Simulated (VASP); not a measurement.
PbF$_{2}$ (fluorite): the band gap from VASP (plane waves, PAW) at several levels of theory. Gaps are without spin-orbit coupling. Each level names its cell: its own relaxed one or PBE's. A gap is the smallest over the k-mesh and a band path; hybrids may have named points in place of the path, and GW has the mesh alone. mBJ is a potential without an energy functional, so only the levels count.

```json
[
 {"level": "LDA (own cell)", "band gap (eV)": "4.20"},
 {"level": "PBE (own cell)", "band gap (eV)": "4.42"},
 {"level": "PBEsol (own cell)", "band gap (eV)": "4.30"},
 {"level": "RPBE (own cell)", "band gap (eV)": "4.53"},
 {"level": "AM05 (own cell)", "band gap (eV)": "4.40"},
 {"level": "PBE-D3(BJ) (own cell)", "band gap (eV)": "4.42"},
 {"level": "PBE-D4 (own cell)", "band gap (eV)": "4.42"},
 {"level": "optB88-vdW (own cell)", "band gap (eV)": "4.46"},
 {"level": "rev-vdW-DF2 (own cell)", "band gap (eV)": "4.40"},
 {"level": "revTPSS (own cell)", "band gap (eV)": "4.47"},
 {"level": "SCAN (own cell)", "band gap (eV)": "4.80"},
 {"level": "r2SCAN (own cell)", "band gap (eV)": "4.93"},
 {"level": "r2SCAN+rVV10 (own cell)", "band gap (eV)": "4.88"},
 {"level": "mBJ (TB09) (PBE cell)", "band gap (eV)": "5.92"},
 {"level": "PBE0 (PBE cell)", "band gap (eV)": "6.47"}
]
```

The cell of the LDA (own cell) run:

```
CELL_PARAMETERS angstrom
      0.00000     2.90707     2.90707
      2.90707     0.00000     2.90707
      2.90707     2.90707     0.00000
ATOMIC_POSITIONS crystal
  Pb 0.00000 0.00000 0.00000
  F  0.25000 0.25000 0.25000
  F  0.75000 0.75000 0.75000
```

Only levels that ran to the end are used. Left out are those held back, those with too coarse a band path, GW runs whose mesh misses a band edge, hybrids' fits of cells that aren't cubic and levels without matching references; a question may draw on a part of the rest.

The compound is PbF2 in the fluorite structure, the β form.
